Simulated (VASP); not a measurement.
Method: PBE GGA with D3 dispersion (Becke-Johnson damping), VASP's PBE PAW potentials (set 64) (plane waves; VASP).

VASP input:

KPOINTS:
```
Automatic mesh
0
Gamma
1 1 1
0 0 0
```

File POSCAR:
```
Sr atom
12.0
  1.0000000000   0.0000000000   0.0000000000
  0.0000000000   1.0416666667   0.0000000000
  0.0000000000   0.0000000000   1.0833333333
Sr
1
Cartesian
  0.0000000000   0.0000000000   0.0000000000
```

**INCAR**
```
ALGO  =  All
EDIFF  =  1E-6
ENCUT  =  520
GGA  =  PE
ISMEAR  =  0
ISPIN  =  2
ISYM  =  0
IVDW  =  12
LASPH  =  .TRUE.
LCHARG  =  .FALSE.
LMAXMIX  =  4
LORBIT  =  10
LREAL  =  .FALSE.
LWAVE  =  .FALSE.
MAGMOM  =  0
NELM  =  200
NUPDOWN  =  0
PREC  =  Normal
SIGMA  =  0.01
SYSTEM  =  Sr atom
```

POTCAR, in this order: Sr_sv (PBE.64 set). Program: vasp_gam. Read from the step before: WAVECAR.

Output

**OUTCAR**
```
 ion  position               nearest neighbor table
   1  0.000  0.000  0.000-
 Subroutine IBZKPT returns following result:
 Found      1 irreducible k-points:

 Following reciprocal coordinates:
            Coordinates               Weight
  0.000000  0.000000  0.000000      1.000000
   k-points           NKPTS =      1   k-points in BZ     NKDIM =      1   number of bands    NBANDS=      9
   number of dos      NEDOS =    301   number of ions     NIONS =      1
   total plane-waves  NPLWV = 392000
   dimension x,y,z NGX =    70 NGY =   70 NGZ =   80
   dimension x,y,z NGXF=   140 NGYF=  140 NGZF=  160
   ions per type =               1
   PREC   = normal    normal or accurate (medium, high low for compatibility)
   ISTART =      1    job   : 0-new  1-cont  2-samecut
   ICHARG =      0    charge: 1-file 2-atom 10-const
   ISPIN  =      2    spin polarized calculation?
   LNONCOLLINEAR =      F non collinear calculations
   LSORBIT =      F    spin-orbit coupling
   INIWAV =      1    electr: 0-lowe 1-rand  2-diag
   ENCUT  =  520.0 eV  38.22 Ry    6.18 a.u.  22.31 23.24 24.17*2*pi/ulx,y,z
   NELM   =    200;   NELMIN=  2; NELMDL=  0     # of ELM steps
   EDIFF  = 0.1E-05   stopping-criterion for ELM
   LREAL  =      F    real-space projection
   NLSPLINE    = F    spline interpolate recip. space projectors
   LMAXMIX     =    4 max onsite mixed and CHGCAR
   VOSKOWN=      0    Vosko Wilk Nusair interpolation
   EDIFFG = 0.1E-04   stopping-criterion for IOM
   NSW    =      0    number of steps for IOM
   NBLOCK =      1;   KBLOCK =      1    inner block; outer block
   IBRION =     -1    ionic relax: 0-MD 1-quasi-New 2-CG
   NFREE  =      0    steps in history (QN), initial steepest desc. (CG)
   ISIF   =      2    stress and relaxation
   ISYM   =      0    0-nonsym 1-usesym 2-fastsym
   TEIN   =    0.0    initial temperature
   TEBEG  =    0.0;   TEEND  =   0.0 temperature during run
   SMASS  =  -3.00    Nose mass-parameter (am)
   PSTRESS=    0.0 pullay stress
   NELECT =      10.0000    total number of electrons
...
```

File OSZICAR:
```
       N       E                     dE             d eps       ncg     rms           ort
SDA:   1    -0.335261358636E-01   -0.33526E-01    0.00000E+00     9   0.770E-05   0.000E+00
CGA:   2    -0.335300551592E-01   -0.39193E-05   -0.46075E-05     9   0.288E-05  -0.173E-05
CGA:   3    -0.335303061548E-01   -0.25100E-06   -0.29744E-06     9   0.902E-06   0.437E-06
   1 F= -.36343176E-01 E0= -.36343176E-01  d E =-.643506E-38  mag=     0.0000
```

**OUTCAR**
```
------------------------ aborting loop because EDIFF is reached ----------------------------------------
 Edisp (eV)   -0.00281
  FORCE on cell =-STRESS in cart. coord.  units (eV):
  Direction    XX          YY          ZZ          XY          YZ          ZX
  --------------------------------------------------------------------------------------
  Total      -0.04482    -0.03079    -0.02301    -0.00007     0.00005    -0.00005
  in kB      -0.03682    -0.02530    -0.01891    -0.00006     0.00004    -0.00004
  external pressure =       -0.03 kB  Pullay stress =        0.00 kB
  volume of cell :     1950.00
      direct lattice vectors                 reciprocal lattice vectors
    12.000000000  0.000000000  0.000000000     0.083333333  0.000000000  0.000000000
     0.000000000 12.500000000  0.000000000     0.000000000  0.080000000  0.000000000
     0.000000000  0.000000000 13.000000000     0.000000000  0.000000000  0.076923077
 POSITION                                       TOTAL-FORCE (eV/Angst)
 -----------------------------------------------------------------------------------
      0.00000      0.00000      0.00000         0.000228      0.000083      0.000152
 -----------------------------------------------------------------------------------
    total drift:                                0.000228      0.000083      0.000152
  FREE ENERGIE OF THE ION-ELECTRON SYSTEM (eV)
  ---------------------------------------------------
  free  energy   TOTEN  =        -0.0363431760 eV

  energy  without entropy=       -0.0363431760  energy(sigma->0) =       -0.03634318

 total charge

# of ion       s       p       d       tot
------------------------------------------
    1        2.150   5.616   0.000   7.766

 magnetization (x)

# of ion       s       p       d       tot
------------------------------------------
    1       -0.000   0.000   0.000  -0.000
```
(Selected blocks of OUTCAR.)

The atom is in its closed-shell 5s² singlet, the ground state of Sr.

The cell is a free atom in a box.
